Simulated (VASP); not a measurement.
Set up this calculation in VASP 6.6.1, as the native input.

- Task: single point
- Functional: RPBE
- Potentials or basis: VASP PAW PBE potentials, release 64 (Na_pv, Rb_sv, Au)
- Cutoff: 520 eV
- k mesh: 4 × 4 × 2, shifted
- Occupations: fermi-dirac, width 0.1 eV
- Spin: no spin polarisation
- Dipole correction: no
- Further INCAR settings: ALGO = Fast; EDIFF = 1e-07; NBANDS = 44

The structure of RbNa2Au lies in POSCAR:

```
RbNa2Au
1.0
    5.3491740000     -0.0182150000     -0.0217150000
   -2.6903610000      4.7125060000     -0.0036260000
   -0.0432210000     -0.0332880000     10.8054620000
Na Rb Au
4 2 2
Direct
    0.3258750000      0.6671320000      0.5760420000
    0.6613790000      0.3286020000      0.0797070000
    0.3390710000      0.6744350000      0.9174470000
    0.6744130000      0.3313310000      0.4196220000
    0.0067400000      0.9998960000      0.2521660000
    0.9926390000      0.9881680000      0.7532930000
    0.3425720000      0.6704090000      0.2517040000
    0.6693140000      0.3300750000      0.7475350000
```

The cell was built by a generator and needn't be a form met in nature.

These files were run (other wordings do the same):

INCAR

```
ALGO = Fast
EDIFF = 1E-7
ENCUT = 520
GGA = RP
ISIF = 2
ISMEAR = -1
LASPH = T
LCHARG = F
LREAL = F
LWAVE = F
NBANDS = 44
NELM = 60
PREC = Accurate
SIGMA = 0.1
```

KPOINTS

```
Automatic mesh
0
Gamma
  4 4 2
  0.5 0.5 0
```

Potentials or basis: VASP PAW PBE potentials, release 64 (Na_pv, Rb_sv, Au).

Launch:

```sh
$ cat potpaw_PBE.64/Na_pv/POTCAR potpaw_PBE.64/Rb_sv/POTCAR potpaw_PBE.64/Au/POTCAR > POTCAR
$ mpirun -np 1 vasp_std > vasp.out
```

Results of the run:

```json
{
  "Pressure": "2.6 GPa",
  "Largest force": "0.283 eV/Å",
  "Band gap on the k mesh": "none (metal or under the smearing width)"
}
```

Caveat: the PAW data sets were made with another functional, which shifts forces and pressure a little.

Run time: 6.1 min on 1 thread of Intel(R) Xeon(R) Platinum 8375C CPU @ 2.90GHz (Ice Lake), on a shared host, peak memory 0.46 GiB.
